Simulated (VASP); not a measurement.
# LiPbF3 (R3m) in VASP: single point with PBE+D3(BJ)

Aim: the single point of LiPbF3 with PBE+D3(BJ).

All numbers are computed with VASP 6.6.1; they aren't measurements. Logs are shortened: lines on timing, memory, paths and dates and some standing lists are left out, and cuts for length are marked.

## 1. The cell of the first run

Symmetry: R3m, No. 160, trigonal system. The conventional cell has a = 6.888 Å, b = 6.888 Å, c = 8.436 Å, α = 90.00°, β = 90.00°, γ = 120.00°. Within 4.1 Å of Li (site symmetry 3m) lie 12 F at 2.99 to 3.92 Å and 4 Pb at 3.77 to 4.09 Å. Within 3.2 Å of Pb (site symmetry 3m) lie 6 F at 2.43 to 2.45 Å. F (site symmetry m) has 2 Pb at 2.43 to 2.45 Å and 1 Li at 2.99 Å within 3.2 Å.

## 2. Single point, PBE+D3(BJ) (atoms displaced along a vibrational mode)

Contents of INCAR:

```
PREC = Accurate ; ENCUT = 520
EDIFF = 1E-6 ; ISMEAR = 0
SIGMA = 0.02 ; LREAL = False
LASPH = True ; NELM = 80
ALGO = Normal ; ISIF = 2
LWAVE = False ; LCHARG = False
GGA = PE ; IVDW = 12
NBANDS = 27
```

Contents of KPOINTS:

```
Automatic mesh
0
Gamma
  6 6 6
```

Contents of POSCAR:

```
LiPbF3
1.0
    4.8706666162      0.0000000000      0.0000000000
    0.0000000000      4.8706666162      0.0000000000
    0.0000000000      0.0000000000      4.8706666162
Li Pb F
1 1 3
Direct
   -0.0533412860      0.0533412860      0.0533412860
    0.4994653188      0.5005346812      0.5005346812
   -0.0025825469      0.4860504396      0.4860504396
    0.5139495604      0.0025825469      0.4860504396
    0.5139495604      0.4860504396      0.0025825469
```

Potentials or basis: VASP PAW PBE potentials, release 64 (Li_sv, Pb_d, F).

The run is started by

```bash
$ cat potpaw_PBE.64/Li_sv/POTCAR potpaw_PBE.64/Pb_d/POTCAR potpaw_PBE.64/F/POTCAR > POTCAR
$ mpirun -np 1 vasp_std > vasp.out
```

OUTCAR:

```text
PREC = Accurate
   ENCUT = 520
   EDIFF = 1E-6
   ISMEAR = 0
   LREAL = False
   LASPH = True
   NELM = 80
   ISIF = 2
   GGA = PE
   IVDW = 12
 IVDW          = 12

 ion  position               nearest neighbor table
   1  0.947  0.053  0.053-
   2  0.499  0.501  0.501-   3 2.43   4 2.43   5 2.43   5 2.45   4 2.45   3 2.45
   3  0.997  0.486  0.486-   2 2.43   2 2.45
   4  0.514  0.003  0.486-   2 2.43   2 2.45
   5  0.514  0.486  0.003-   2 2.43   2 2.45

  LATTYP: Found a simple cubic cell.
 ALAT       =     4.8706666162

  Lattice vectors:

 A1 = (   4.8706666162,   0.0000000000,   0.0000000000)
 A2 = (   0.0000000000,   4.8706666162,   0.0000000000)
 A3 = (   0.0000000000,   0.0000000000,   4.8706666162)

Analysis of symmetry for initial positions (statically):
=====================================================================
 Subroutine PRICEL returns:
 Original cell was already a primitive cell.

 Routine SETGRP: Setting up the symmetry group for a
 simple cubic supercell.

 Subroutine GETGRP returns: Found  6 space group operations
 (whereof  6 operations were pure point group operations)
 out of a pool of 48 trial point group operations.

The static configuration has the point symmetry C_3v.

Analysis of symmetry for dynamics (positions and initial velocities):
=====================================================================
 Subroutine PRICEL returns:
 Original cell was already a primitive cell.

 Routine SETGRP: Setting up the symmetry group for a
 simple cubic supercell.

 Subroutine GETGRP returns: Found  6 space group operations
 (whereof  6 operations were pure point group operations)
 out of a pool of 48 trial point group operations.

The dynamic configuration has the point symmetry C_3v.

 Subroutine INISYM returns: Found  6 space group operations
 (whereof  6 operations are pure point group operations),
 and found     1 'primitive' translations

----------------------------------------------------------------------------------------

                                     Primitive cell

  volume of cell :     115.5487

  direct lattice vectors                    reciprocal lattice vectors
     4.870666616  0.000000000  0.000000000     0.205310706  0.000000000  0.000000000
     0.000000000  4.870666616  0.000000000     0.000000000  0.205310706  0.000000000
     0.000000000  0.000000000  4.870666616     0.000000000  0.000000000  0.205310706

  length of vectors
     4.870666616  4.870666616  4.870666616     0.205310706  0.205310706  0.205310706

  position of ions in fractional coordinates (direct lattice)
     0.946658714  0.053341286  0.053341286
     0.499465319  0.500534681  0.500534681
     0.997417453  0.486050440  0.486050440
     0.513949560  0.002582547  0.486050440
     0.513949560  0.486050440  0.002582547

  ion indices of the primitive-cell ions
   primitive index   ion index
                 1           1
                 2           2
                 3           3
                 4           4
                 5           5

----------------------------------------------------------------------------------------

 KPOINTS: Automatic mesh

Automatic generation of k-mesh.
 Grid dimensions read from file:
 generate k-points for:    6    6    6

 Generating k-lattice:

  Cartesian coordinates                     Fractional coordinates (reciprocal lattice)
     0.034218451  0.000000000  0.000000000     0.166666667  0.000000000  0.000000000
     0.000000000  0.034218451  0.000000000     0.000000000  0.166666667  0.000000000
     0.000000000  0.000000000  0.034218451     0.000000000  0.000000000  0.166666667

  Length of vectors
     0.034218451  0.034218451  0.034218451

  Shift w.r.t. Gamma in fractional coordinates (k-lattice)
     0.000000000  0.000000000  0.000000000

 Subroutine IBZKPT returns following result:
 ===========================================

 Found     32 irreducible k-points:

 Following reciprocal coordinates:
            Coordinates               Weight
  0.000000  0.000000  0.000000      1.000000
  0.166667  0.000000  0.000000      6.000000
  0.333333  0.000000  0.000000      6.000000
  0.500000  0.000000  0.000000      3.000000
  0.166667  0.166667  0.000000      6.000000
  0.000000  0.166667  0.166667      6.000000
[... 16 lines left out ...]
 -0.333333  0.333333  0.166667      6.000000
  0.500000  0.333333  0.166667     12.000000
 [... further k-points ...]
   k-points           NKPTS =     32   k-points in BZ     NKDIM =     32   number of bands    NBANDS=     27
   number of dos      NEDOS =    301   number of ions     NIONS =      5
   total plane-waves  NPLWV =  46656
   dimension x,y,z NGX =    36 NGY =   36 NGZ =   36
   dimension x,y,z NGXF=    72 NGYF=   72 NGZF=   72
   ions per type =               1   1   3
   NGX,Y,Z   is equivalent  to a cutoff of  12.29, 12.29, 12.29 a.u.
   NGXF,Y,Z  is equivalent  to a cutoff of  24.58, 24.58, 24.58 a.u.
 SYSTEM =  unknown system
   PREC   = accura    normal or accurate (medium, high low for compatibility)
   ISTART =      0    job   : 0-new  1-cont  2-samecut
   ICHARG =      2    charge: 1-file 2-atom 10-const
   ISPIN  =      1    spin polarized calculation?
   LNONCOLLINEAR =      F non collinear calculations
   LSORBIT =      F    spin-orbit coupling
   LASPH  =      T    aspherical Exc in radial PAW
   ENCUT  =  520.0 eV  38.22 Ry    6.18 a.u.   9.06  9.06  9.06*2*pi/ulx,y,z
   NELM   =     80;   NELMIN=  2; NELMDL= -5     # of ELM steps
   EDIFF  = 0.1E-05   stopping-criterion for ELM
   LREAL  =      F    real-space projection
   EDIFFG = 0.1E-04   stopping-criterion for IOM
   NSW    =      0    number of steps for IOM
   IBRION =     -1    ionic relax: 0-MD 1-quasi-New 2-CG
   NFREE  =      0    steps in history (QN), initial steepest desc. (CG)
   ISIF   =      2    stress and relaxation
   ISYM   =      2    0-nonsym 1-usesym 2-fastsym
   POTIM  = 0.5000    time-step for ionic-motion
   TEBEG  =    0.0;   TEEND  =   0.0 temperature during run
   PSTRESS=    0.0 pullay stress
   NELECT =      38.0000    total number of electrons
   NUPDOWN=      -1.0000    fix difference up-down
   EMIN   =  10.00;   EMAX   =-10.00  energy-range for DOS
   EFERMI =   0.00;   METHOD = LEGACY
   ISMEAR =     0;   SIGMA  =   0.02  broadening in eV -4-tet -1-fermi 0-gaus
   EFERMI_NEDOS =   21; number of points for ismear=-14 and -15
   IALGO  =     38    algorithm
   IMIX   =      4    mixing-type and parameters
     AMIX     =   0.40;   BMIX     =  1.00
     AMIX_MAG =   1.60;   BMIX_MAG =  1.00
  volume/ion in A,a.u.               =      23.11       155.95
  Fermi-wavevector in a.u.,A,eV,Ry     =   1.130007  2.135403 17.373480  1.276915
  Thomas-Fermi vector in A             =   2.266702
   LORBIT       =      0    0 simple, 1 ext, 2 COOP (PROOUT), +10 PAW based schemes
   GGA     = PE    functional components
   LHFCALC =     F    Hartree Fock is set to
   AEXX    =    0.0000 exact exchange contribution
   IVDW    =    12    specifies the selected vdW correction
   LEPSILON=     F    determine dielectric tensor
   LRPA    =     F    only Hartree local field effects (RPA)
 non-spin polarized calculation
 Gauss-broadening in eV      SIGMA  =   0.02
  energy-cutoff  :      520.00
  volume of cell :      115.55
 maximum number of plane-waves:      3136
   NGX = 19   NGY = 19   NGZ = 19

 number of electron      37.9999977 magnetization

 Free energy of the ion-electron system (eV)
  ---------------------------------------------------
  ext. energy  EPLUGINS =         0.00000000
  ---------------------------------------------------
  free energy    TOTEN  =       -21.56450590 eV

  energy without entropy =      -21.56450590  energy(sigma->0) =      -21.56450590

 E-fermi :   0.6693     XC(G=0):  -7.0009

 val. band max:        0.5806304790   @ k =   0.5000   0.5000   0.5000
 cond. band min:       2.9641954792   @ k =   0.0000   0.0000   0.0000
 fundamental gap:      2.3835650002
 Fermi energy:         0.6692790734

 k-point     1 :       0.0000    0.0000    0.0000
  band No.  band energies     occupation
      1     -48.1994      2.00000
      2     -21.5898      2.00000
      3     -21.4602      2.00000
      4     -21.4602      2.00000
      5     -15.2085      2.00000
      6     -15.2056      2.00000
[... 19 lines left out ...]
     26       8.5699      0.00000
     27       9.2649      0.00000

 k-point     2 :       0.1667    0.0000    0.0000
  band No.  band energies     occupation
      1     -48.1994      2.00000
      2     -21.5772      2.00000
      3     -21.4595      2.00000
      4     -21.4532      2.00000
      5     -15.2098      2.00000
      6     -15.2073      2.00000
[... 19 lines left out ...]
     26       8.1895      0.00000
     27       9.1608      0.00000

 k-point     3 :       0.3333    0.0000    0.0000
  band No.  band energies     occupation
      1     -48.1994      2.00000
      2     -21.5557      2.00000
      3     -21.4592      2.00000
      4     -21.4358      2.00000
      5     -15.2128      2.00000
      6     -15.2107      2.00000
[... 19 lines left out ...]
     26       7.5347      0.00000
     27       9.3832      0.00000

 k-point     4 :       0.5000    0.0000    0.0000
  band No.  band energies     occupation
      1     -48.1994      2.00000
      2     -21.5466      2.00000
      3     -21.4590      2.00000
      4     -21.4244      2.00000
      5     -15.2133      2.00000
      6     -15.2125      2.00000
[... 19 lines left out ...]
     26       7.2044      0.00000
     27       9.6025      0.00000
[... 516 lines left out ...]
      4     -21.4323      2.00000
      5     -15.2170      2.00000
      6     -15.2169      2.00000
[... 19 lines left out ...]
     26       7.1031      0.00000
     27      11.0235      0.00000

 k-point    23 :      -0.3333    0.3333    0.1667
  band No.  band energies     occupation
      1     -48.1994      2.00000
      2     -21.5013      2.00000
      3     -21.4385      2.00000
      4     -21.4323      2.00000
      5     -15.2167      2.00000
      6     -15.2164      2.00000
[... 19 lines left out ...]
     26       7.2599      0.00000
     27      10.7412      0.00000

 k-point    24 :       0.5000    0.3333    0.1667
  band No.  band energies     occupation
      1     -48.1994      2.00000
      2     -21.4923      2.00000
      3     -21.4356      2.00000
      4     -21.4235      2.00000
      5     -15.2508      2.00000
      6     -15.2173      2.00000
[... 19 lines left out ...]
     26       7.3140      0.00000
     27      10.5095      0.00000

 [... further k-points ...]

------------------------ aborting loop because EDIFF is reached ----------------------------------------

 Edisp (eV)   -0.57959

 E8    (eV) :    -0.2420

  FORCE on cell =-STRESS in cart. coord.  units (eV):
  Direction    XX          YY          ZZ          XY          YZ          ZX
  --------------------------------------------------------------------------------------
  -------------------------------------------------------------------------------------
  Total       0.15497     0.15497     0.15497    -0.31188     0.31188    -0.31188
  in kB       2.14879     2.14879     2.14879    -4.32443     4.32443    -4.32443
  external pressure =        2.15 kB  Pullay stress =        0.00 kB

 VOLUME and BASIS-vectors are now :
 -----------------------------------------------------------------------------
  energy-cutoff  :      520.00
  volume of cell :      115.55
      direct lattice vectors                 reciprocal lattice vectors
     4.870666616  0.000000000  0.000000000     0.205310706  0.000000000  0.000000000
     0.000000000  4.870666616  0.000000000     0.000000000  0.205310706  0.000000000
     0.000000000  0.000000000  4.870666616     0.000000000  0.000000000  0.205310706

 POSITION                                       TOTAL-FORCE (eV/Angst)
 -----------------------------------------------------------------------------------
      4.61086      0.25981      0.25981         0.140928     -0.140928     -0.140928
      2.43273      2.43794      2.43794        -0.290147      0.290147      0.290147
      4.85809      2.36739      2.36739        -0.020158     -0.084689     -0.084689
      2.50328      0.01258      2.36739         0.084689      0.020158     -0.084689
      2.50328      2.36739      0.01258         0.084689     -0.084689      0.020158
 -----------------------------------------------------------------------------------
    total drift:                               -0.000932      0.000931      0.000932

  FREE ENERGIE OF THE ION-ELECTRON SYSTEM (eV)
  ---------------------------------------------------
  free  energy   TOTEN  =       -22.1440952407 eV

  energy  without entropy=      -22.1440952407  energy(sigma->0) =      -22.14409524
```

Wall time 40 s (1 thread of Intel Xeon 6975P-C (Granite Rapids), shared host); peak memory 0.25 GiB.

Results:

| Item | Value |
| --- | --- |
| Free energy | -22.1441 eV |
| Largest force | 0.503 eV/Å |
| Band gap on the k mesh | 2.38 eV (least direct gap 3.48 eV) |
| Dispersion energy per atom | -0.116 eV |

Forces on the atoms (eV/Å):
```
Li   0.141 -0.141 -0.141
Pb  -0.290  0.290  0.290
F   -0.020 -0.085 -0.085
F    0.085  0.020 -0.085
F    0.085 -0.085  0.020
```

Levels at points of the mesh, in eV from the valence-band top:
| k point | band 15 | band 16 | band 17 | band 18 | band 19 | band 20 | band 21 | band 22 | band 23 | band 24 |
| --- | --- | --- | --- | --- | --- | --- | --- | --- | --- | --- |
| (0.00, 0.00, 0.00) | -3.33 | -3.33 | -3.30 | -3.30 | -3.27 | 2.38 | 5.60 | 5.60 | 5.70 | 7.53 |
| (0.50, 0.00, 0.00) | -3.38 | -3.33 | -3.31 | -3.29 | -1.87 | 2.50 | 4.42 | 5.85 | 6.12 | 6.13 |
| (0.50, 0.50, 0.00) | -3.37 | -3.35 | -3.35 | -3.03 | -0.85 | 3.14 | 3.16 | 3.90 | 6.00 | 6.44 |
| (0.50, 0.50, 0.50) | -3.37 | -3.04 | -3.04 | -3.01 | 0.00 | 3.48 | 3.52 | 3.52 | 4.10 | 5.34 |

Caveat: the cell differs from its parent crystal (atoms displaced along a vibrational mode); the cutoff is under 1.25 times the usual one of these potentials, so pressure, stress and relaxed cells hold a basis-set (Pulay) error; spin-orbit coupling is left out, which moves the levels of the heavy elements. A k mesh can miss the band edges.
